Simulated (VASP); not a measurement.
Computed with PBEsol GGA, VASP's PBE PAW potentials (set 64) (plane waves; VASP).

Input for VASP

### KPOINTS
```
Regular mesh
0
Gamma
  4 6 6
```

File POSCAR:
```
Si
1
    5.5196230838     0.0000000000     0.0000000000
    0.0000000000     3.9308441842     0.0000000000
    0.0000000000     0.0000000000     3.7921085071
Si
4
Direct
  0.0000000000   0.0000000000   0.0000000000
  0.2500000000   0.0000000000   0.5000000000
  0.5000000000   0.5000000000   0.5000000000
  0.7500000000   0.5000000000   0.0000000000
```

INCAR:
```
# general
SYSTEM             =Si
PREC               =Accurate
ENCUT              =500   # plane-wave cut-off (eV)
LREAL              =.FALSE.   # projection in real space or not
LASPH              =.TRUE.

# electronic loop
EDIFF              =1E-6
NELM               =100
ALGO               =Normal

# smearing
ISMEAR             =0
SIGMA              =0.05   # width (eV)

# functional
GGA                =PS

# ions
IBRION             =2
NSW                =30   # most ionic steps
ISIF               =3
EDIFFG             =-0.01   # ionic stop

# output
LWAVE              =.FALSE.
LCHARG             =.FALSE.

# other
LATTICE_CONSTRAINTS=.FALSE. .FALSE. .TRUE.
```

POTCAR, in this order: Si (PBE.64 set). Program: vasp_std.

What VASP printed:

**OSZICAR**
```
       N       E                     dE             d eps       ncg     rms          rms(c)
DAV:   1     0.289761680658E+02    0.28976E+02   -0.58151E+03  1152   0.102E+03
DAV:   2    -0.211197061446E+02   -0.50096E+02   -0.45820E+02  1660   0.140E+02
DAV:   3    -0.233094441238E+02   -0.21897E+01   -0.21615E+01  1496   0.278E+01
DAV:   4    -0.233446796322E+02   -0.35236E-01   -0.35166E-01  1400   0.445E+00
DAV:   5    -0.233454635799E+02   -0.78395E-03   -0.78359E-03  1436   0.581E-01    0.680E+00
DAV:   6    -0.230531403325E+02    0.29232E+00   -0.14083E-01  1312   0.208E+00    0.408E+00
DAV:   7    -0.229191746559E+02    0.13397E+00   -0.27327E-01  1284   0.295E+00    0.241E-01
DAV:   8    -0.229202224717E+02   -0.10478E-02   -0.15669E-02  1336   0.865E-01    0.111E-01
DAV:   9    -0.229203369701E+02   -0.11450E-03   -0.55367E-04  1396   0.166E-01    0.831E-02
DAV:  10    -0.229203897845E+02   -0.52814E-04   -0.94175E-05  1336   0.627E-02    0.161E-02
DAV:  11    -0.229203904522E+02   -0.66773E-06   -0.60191E-06  1436   0.166E-02
   1 F= -.22920390E+02 E0= -.22920390E+02  d E =-.229204E+02
       N       E                     dE             d eps       ncg     rms          rms(c)
DAV:   1    -0.229278622026E+02   -0.74724E-02   -0.61859E-01  1288   0.492E+00    0.453E-01
DAV:   2    -0.229275903955E+02    0.27181E-03   -0.36727E-02  1324   0.136E+00    0.240E-01
DAV:   3    -0.229252044227E+02    0.23860E-02   -0.34421E-03  1332   0.421E-01    0.609E-02
DAV:   4    -0.229251365635E+02    0.67859E-04   -0.99511E-04  1348   0.189E-01    0.357E-02
DAV:   5    -0.229251274958E+02    0.90677E-05   -0.42187E-05  1320   0.480E-02    0.139E-02
DAV:   6    -0.229251261912E+02    0.13046E-05   -0.37264E-06  1236   0.127E-02    0.455E-03
DAV:   7    -0.229251260249E+02    0.16629E-06   -0.58021E-07   704   0.527E-03
   2 F= -.22925126E+02 E0= -.22925126E+02  d E =-.473557E-02
       N       E                     dE             d eps       ncg     rms          rms(c)
DAV:   1    -0.229298141011E+02   -0.46879E-02   -0.10512E-01  1268   0.203E+00    0.191E-01
DAV:   2    -0.229297501700E+02    0.63931E-04   -0.60844E-03  1340   0.559E-01    0.958E-02
DAV:   3    -0.229293568279E+02    0.39334E-03   -0.58567E-04  1296   0.173E-01    0.240E-02
DAV:   4    -0.229293492082E+02    0.76197E-05   -0.16138E-04  1344   0.762E-02    0.161E-02
DAV:   5    -0.229293490217E+02    0.18649E-06   -0.60665E-06  1200   0.184E-02
   3 F= -.22929349E+02 E0= -.22929349E+02  d E =-.895857E-02
       N       E                     dE             d eps       ncg     rms          rms(c)
DAV:   1    -0.229295152354E+02   -0.16603E-03   -0.15069E-03  1216   0.247E-01    0.283E-02
DAV:   2    -0.229294851809E+02    0.30054E-04   -0.66234E-05  1376   0.540E-02    0.163E-02
DAV:   3    -0.229294736915E+02    0.11489E-04   -0.31430E-05  1292   0.340E-02    0.422E-03
DAV:   4    -0.229294740683E+02   -0.37687E-06   -0.32707E-06  1124   0.125E-02
   4 F= -.22929474E+02 E0= -.22929474E+02  d E =-.125047E-03
```

OUTCAR:
```
------------------------ aborting loop because EDIFF is reached ----------------------------------------
  FORCE on cell =-STRESS in cart. coord.  units (eV):
  Direction    XX          YY          ZZ          XY          YZ          ZX
  --------------------------------------------------------------------------------------
  Total       -1.7264352     -2.3192116     -0.0286124      0.0000000      0.0000000      0.0000000
  in kB      -33.4208483    -44.8959914     -0.5538868      0.0000000      0.0000000      0.0000000
  external PRESSURE =     -26.2902422 kB  Pullay stress =       0.0000000 kB
  volume of cell :       82.76
      direct lattice vectors                 reciprocal lattice vectors
     5.519623084  0.000000000  0.000000000     0.181171791  0.000000000  0.000000000
     0.000000000  3.930844184  0.000000000     0.000000000  0.254398280  0.000000000
     0.000000000  0.000000000  3.814592347     0.000000000  0.000000000  0.262151210
 POSITION                                       TOTAL-FORCE (eV/Angst)
 -----------------------------------------------------------------------------------
      5.50970      0.00000      3.81459        -0.004805      0.000000     -0.000000
      1.38983      0.00000      1.90730         0.004805      0.000000      0.000000
      2.74989      1.96542      1.90730        -0.004805     -0.000000     -0.000000
      4.14964      1.96542      0.00000         0.004805     -0.000000      0.000000
 -----------------------------------------------------------------------------------
    total drift:                                0.000000     -0.000000     -0.000000
  FREE ENERGIE OF THE ION-ELECTRON SYSTEM (eV)
  ---------------------------------------------------
  free  energy   TOTEN  =       -22.9294740683 eV

  energy  without entropy=      -22.9294740588  energy(sigma->0) =      -22.92947406

 reached required accuracy - stopping structural energy minimisation
```
(Selected blocks of OUTCAR.)

CONTCAR:
```
Si
   1.00000000000000
     5.5196230838000000    0.0000000000000000    0.0000000000000000
     0.0000000000000000    3.9308441842000001    0.0000000000000000
     0.0000000000000000    0.0000000000000000    3.8145923470949721
  Si
     4
Direct
     0.9982017952947626    0.0000000000000000    1.0000000000000000
     0.2517982047052373    0.0000000000000000    0.5000000000000000
     0.4982017952947627    0.5000000000000000    0.5000000000000000
     0.7517982047052374    0.5000000000000000    0.0000000000000000
```

The compound is Si in the diamond structure. This cell is a (110) film without vacuum, held at an in-plane strain of +2 % and +2 %. The strains count from a relaxed bulk cell that the coarse k-mesh had left slightly off cubic, so against truly cubic Si the two strains differ from each other. Symmetry was kept, so distortions that lower it aren't found.
